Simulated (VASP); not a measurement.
## A VASP 6.6.1 single-point calculation on AgF

INCAR

```
PREC = Accurate
NSW = 0
LASPH = .TRUE.
EDIFF = 1E-7
ISIF = 2
NBANDS = 16
NELM = 120
MAGMOM = 0.5 0.5
LCHARG = .FALSE.
GGA = PS
ISMEAR = -1
IBRION = -1
LREAL = .FALSE.
LWAVE = .FALSE.
SIGMA = 0.02
ENCUT = 520
ISPIN = 2
```

KPOINTS

```
KPOINTS created by Atomic Simulation Environment
0
Gamma
8 8 8
0 0 0
```

POSCAR

```
Ag F
 1.0000000000000000
     0.0000000000000000    2.6741814788030553    2.6741814788030553
     2.6741814788030553    0.0000000000000000    2.6741814788030553
     2.6741814788030553    2.6741814788030553    0.0000000000000000
 Ag  F
   1   1
Cartesian
  0.0000000000000000 -0.0000000000000000  0.0000000000000000
  1.3370907394015277  1.3370907394015277  1.3370907394015277
```

The recommended PBE PAW datasets give the neutral cell 18 valence electrons.

Command

```
mpirun -np 1 vasp_std
```

**Question.** How does this run end, and what does it give?

**Answer.** It converged. Results: pressure -0.9 GPa; magnetic moment of the cell 0.00 μB.

OSZICAR

```
N       E                     dE             d eps       ncg     rms          rms(c)
DAV:   1     0.100042674551E+03    0.10004E+03   -0.89268E+03  1888   0.100E+03
DAV:   2    -0.448863303214E+01   -0.10453E+03   -0.96016E+02  2128   0.247E+02
DAV:   3    -0.735050514032E+01   -0.28619E+01   -0.28563E+01  2264   0.427E+01
DAV:   4    -0.736234504657E+01   -0.11840E-01   -0.11840E-01  2344   0.290E+00
DAV:   5    -0.736243462306E+01   -0.89576E-04   -0.89576E-04  2264   0.256E-01    0.724E+00
DAV:   6    -0.676153119184E+01    0.60090E+00   -0.20267E+00  2216   0.165E+01    0.425E+00
DAV:   7    -0.673701379168E+01    0.24517E-01   -0.16834E-01  1912   0.499E+00    0.256E+00
DAV:   8    -0.672453084901E+01    0.12483E-01   -0.70494E-02  1936   0.247E+00    0.830E-01
DAV:   9    -0.672375521646E+01    0.77563E-03   -0.38650E-03  1992   0.563E-01    0.242E-01
DAV:  10    -0.672364134341E+01    0.11387E-03   -0.52728E-04  2256   0.204E-01    0.611E-02
DAV:  11    -0.672381801425E+01   -0.17667E-03   -0.97005E-05  2072   0.731E-02    0.526E-02
DAV:  12    -0.672384826908E+01   -0.30255E-04   -0.36572E-05  2104   0.526E-02    0.884E-03
DAV:  13    -0.672384942791E+01   -0.11588E-05   -0.14568E-06  2288   0.104E-02    0.512E-03
DAV:  14    -0.672385005885E+01   -0.63094E-06   -0.68746E-07  2000   0.594E-03    0.393E-03
DAV:  15    -0.672385005460E+01    0.42473E-08   -0.12224E-07  2128   0.246E-03
   1 F= -.67238501E+01 E0= -.67236841E+01  d E =-.331968E-03  mag=     0.0000
```

On sound settings PBEsol gives a gap of 0.00 eV on its mesh and a pressure of -1.0 GPa for the intended cell.

Run time: the VASP run behind this (2 atoms in its input) took 16 s (wall time) on one MPI rank of Intel Xeon 6975P-C. The host was shared, so the time is rough.
